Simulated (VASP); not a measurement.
**LaBi (strained zincblende), r²SCAN single-point calculation: the unnamed code's output and VASP's**

```
CELL_PARAMETERS angstrom
0.00000 3.69402 3.69402
3.86062 0.00000 3.69402
3.86062 3.69402 0.00000
ATOMIC_POSITIONS crystal
La 0.00000 0.00000 0.00000
Bi 0.25000 0.25000 0.25000
```

The unnamed code printed

```
SCF 1 converged in 7 iterations: F = -18677.226721 eV  dr2 = 7.66e-9
  greatest PAW one-centre occupation: 0.984 electrons in one spin orbital (limit 2), on the Bi atom at site 1 (counted from 0), in its partial waves of l = 2
NSCF: frozen V_eff on 7 k-points
SCF converged after 7 iterations
Free energy (F): -18677.226721 eV
Harris-Foulkes:  -18677.226721 eV  (|F-HF|=5.34e-9)
Internal energy: -18677.226721 eV  (E = F + TS)
E sigma→0 (E₀):  -18677.226721 eV
Fermi energy:    5.223180 eV
--- Per-component energies (eV) ---
  E_band       = -273.271469
  E_kinetic    = 491.460108
  E_local      = -2529.720851  (includes V_loc(G=0)·N_el)
  E_nonlocal   = 652.508738
  E_hartree    = 883.338871
  E_xc         = -270.250098
  E_vxc        = -313.216495  (∫ρ·V_xc dr)
  E_paw        = -16127.488675  (= ΣΔE_a)
  E_vpaw       = -360.033954  (= ΣTr[D̂ρ^β])
  E_aug_tail   = -0.000259  (compensation charges beyond the density's cutoff)
  E_vtau       = 19.055297  (kinetic-family band-sum trace: ∫τ·v_τ [+ j·A + Jᵃ·Aᵃ] dr)
  E_ewald      = -1778.018614
  E_core_change = 0.944060  (= ΣΔE_core)
  E_smearing   = -0.000000  (= −TS)
  E_closure    = -0.000000  (closes the sum)
  Σ components = -18677.226721   (vs F -18677.226721, Δ=0.00e0)
--- Forces (eV/Å), atoms counted from 1 ---
  atom   1  La     0.00000000     0.00000000    -0.00000000
  atom   2  Bi     0.00000000     0.00000000    -0.00000000
  max |Σ_I F_I| component: 1.11e-16 eV/Å
--- Stress (GPa, compression-positive) ---
       -1.480654       0.000000       0.000000
        0.000000      -1.242731       0.000000
        0.000000       0.000000      -1.242731
  P = ⅓ Tr σ = -1.3220 GPa (-13.220 kbar)
--- Band table (eV; the first three rows and the last of 30) ---
  k-point 0: bands = ["-28.7184", "-16.2946", "-16.2946", "-16.2900", "-16.2496", "-16.2459", "-11.8974", "-11.8974", "-11.8871", "-4.3989", "4.3055", "4.3660", "4.3660", "6.8133", "7.4729", "7.4810", "7.4810"]
  k-point 1: bands = ["-28.7178", "-16.2933", "-16.2916", "-16.2861", "-16.2496", "-16.2460", "-11.9294", "-11.9019", "-11.8947", "-4.3199", "4.1195", "4.4027", "4.4563", "7.1365", "7.4423", "7.4695", "7.4720"]
  k-point 2: bands = ["-28.7166", "-16.2907", "-16.2883", "-16.2755", "-16.2495", "-16.2462", "-11.9967", "-11.9108", "-11.9053", "-4.1646", "3.9538", "4.5312", "4.6288", "7.3154", "7.4096", "7.4376", "7.4578"]
  k-point 29: bands = ["-28.7151", "-16.2868", "-16.2784", "-16.2691", "-16.2497", "-16.2471", "-12.0344", "-11.9530", "-11.9265", "-3.9875", "3.9201", "4.6663", "5.1001", "6.7296", "7.4362", "7.4378", "7.4833"]
```

Each program uses its own PAW datasets. VASP's cell holds 26 valence electrons and the unnamed code's 26. The unnamed code's stress includes a Pulay correction; VASP's doesn't.

**Question.** What does VASP give for the same cell and level of theory?

**Answer.** gap between bands v and c 1.45 eV; least direct gap 1.45 eV; pressure -1.4 GPa.

From OUTCAR

```
k-points           NKPTS =     30   k-points in BZ     NKDIM =     30   number of bands    NBANDS=     20

   NELECT =      26.0000    total number of electrons

   dimension x,y,z NGX =    40 NGY =   40 NGZ =   40
   dimension x,y,z NGXF=    80 NGYF=   80 NGZF=   80

  energy-cutoff  :      520.00
  volume of cell :      105.36
      direct lattice vectors                 reciprocal lattice vectors
     0.000000000  3.694020769  3.694020769    -0.129512839  0.135353868  0.135353868
     3.860621106  0.000000000  3.694020769     0.129512839 -0.135353868  0.135353868
     3.860621106  3.694020769  0.000000000     0.129512839  0.135353868 -0.135353868

 k-points in reciprocal lattice and weights: KPOINTS created by Atomic Simulation Env
   0.00000000  0.00000000  0.00000000       0.005
   0.16666667  0.00000000  0.00000000       0.037
   0.33333333  0.00000000  0.00000000       0.037
   0.50000000 -0.00000000 -0.00000000       0.019
   0.16666667  0.16666667  0.00000000       0.019
   0.33333333  0.16666667  0.00000000       0.074
   0.50000000  0.16666667  0.00000000       0.074
  -0.33333333  0.16666667  0.00000000       0.074
   ...

 E-fermi :   3.1359

 k-point     1 :       0.0000    0.0000    0.0000
  band No.  band energies     occupation
      1     -31.0041      2.00000
      2     -18.4330      2.00000
      3     -18.4330      2.00000
      4     -18.4291      2.00000
      5     -18.3863      2.00000
      6     -18.3836      2.00000
      7     -14.1763      2.00000
      8     -14.1763      2.00000
      9     -14.1658      2.00000
     10      -6.6617      2.00000
     11       2.0699      2.00000
     12       2.1306      2.00000
     13       2.1306      2.00000
     14       4.5916      0.00000
     15       5.2838      0.00000
     16       5.2925      0.00000
     17       5.2925      0.00000
     18       5.3559      0.00000
     19       5.3615      0.00000
     20       5.3615      0.00000

 k-point     2 :       0.1667    0.0000    0.0000
  band No.  band energies     occupation
      1     -31.0035      2.00000
      2     -18.4317      2.00000
      3     -18.4301      2.00000
      4     -18.4249      2.00000
      5     -18.3863      2.00000
      6     -18.3837      2.00000
      7     -14.2082      2.00000
      8     -14.1808      2.00000
      9     -14.1735      2.00000
     10      -6.5835      2.00000
     11       1.8829      2.00000
     12       2.1667      2.00000
     13       2.2206      2.00000
     14       4.9305      0.00000
     15       5.2443      0.00000
     16       5.2776      0.00000
     17       5.2832      0.00000
     18       5.3433      0.00000
     19       5.3483      0.00000
     20       5.3610      0.00000

 k-point     3 :       0.3333    0.0000    0.0000
  band No.  band energies     occupation
      1     -31.0024      2.00000
      2     -18.4290      2.00000
      3     -18.4269      2.00000
      4     -18.4137      2.00000
      5     -18.3862      2.00000
      6     -18.3838      2.00000
      7     -14.2755      2.00000
      8     -14.1898      2.00000
      9     -14.1842      2.00000
     10      -6.4298      2.00000
     11       1.7142      2.00000
     12       2.2943      2.00000
     13       2.3923      2.00000
     14       5.1201      0.00000
     15       5.2129      0.00000
     16       5.2431      0.00000
     17       5.2696      0.00000
     18       5.3425      0.00000
     19       5.3433      0.00000
     20       5.3624      0.00000

 k-point     4 :       0.5000   -0.0000   -0.0000
  band No.  band energies     occupation
      1     -31.0018      2.00000
      2     -18.4276      2.00000
      3     -18.4255      2.00000
      4     -18.4077      2.00000
      5     -18.3861      2.00000
      6     -18.3839      2.00000
      7     -14.3088      2.00000
      8     -14.1943      2.00000
      9     -14.1894      2.00000
     10      -6.3545      2.00000
     11       1.7368      2.00000
     12       2.3443      2.00000
     13       2.4704      2.00000
     14       5.1253      0.00000
     15       5.2208      0.00000
     16       5.2322      0.00000
     17       5.2392      0.00000
     18       5.3452      0.00000
     19       5.3455      0.00000
     20       5.3632      0.00000

 ...

  Total       -1.0305738     -0.8694868     -0.8694868      0.0000000      0.0000000      0.0000000
  in kB      -15.6712568    -13.2217136    -13.2217136      0.0000000      0.0000000      0.0000000
  external PRESSURE =     -14.0382280 kB  Pullay stress =       0.0000000 kB

 POSITION                                       TOTAL-FORCE (eV/Angst)
 -----------------------------------------------------------------------------------
      0.00000      0.00000      0.00000         0.000000     -0.000000      0.000000
      1.93031      1.84701      1.84701        -0.000000      0.000000     -0.000000
 -----------------------------------------------------------------------------------
    total drift:                                0.000000      0.000000      0.000000

  FREE ENERGIE OF THE ION-ELECTRON SYSTEM (eV)
  ---------------------------------------------------
  free  energy   TOTEN  =       -89.7523324362 eV

  energy  without entropy=      -89.7523324362  energy(sigma->0) =      -89.75233244
```

The r2SCAN single point behind this (2 atoms in its input) took 5.4 min (wall time) on one MPI rank of Intel Xeon Platinum 8488C. The command was `mpirun -np 1 vasp_std`. The host was shared with other jobs.
